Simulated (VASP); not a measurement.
Consider the following.

```
CELL_PARAMETERS angstrom
      0.00000     2.94311     2.99141
      3.04122     0.00000     2.99141
      3.04122     2.94311     0.00000
ATOMIC_POSITIONS crystal
  Cd 0.00000 0.00000 0.00000
  Se 0.23354 0.26646 0.26646
```

Computed with PBE GGA, VASP's PBE PAW potentials (set 64) (plane waves; VASP 6.6.1). Run with 400 eV cut-off, 7×7×7 Γ-centred mesh, Gaussian smearing of 0.050 eV, potentials Cd Se.

Task: Give the stress tensor in GPa (positive for a compressed cell).

Result: 
```
 5.83   0.00   0.00
 0.00   6.53  -2.77
 0.00  -2.77   6.40
```
The pressure is its mean diagonal, 6.25 GPa.

The compound is CdSe in the zinc blende structure, whereas wurtzite is the usual form. The cell was not relaxed at this level, atoms are displaced from their ideal sites.
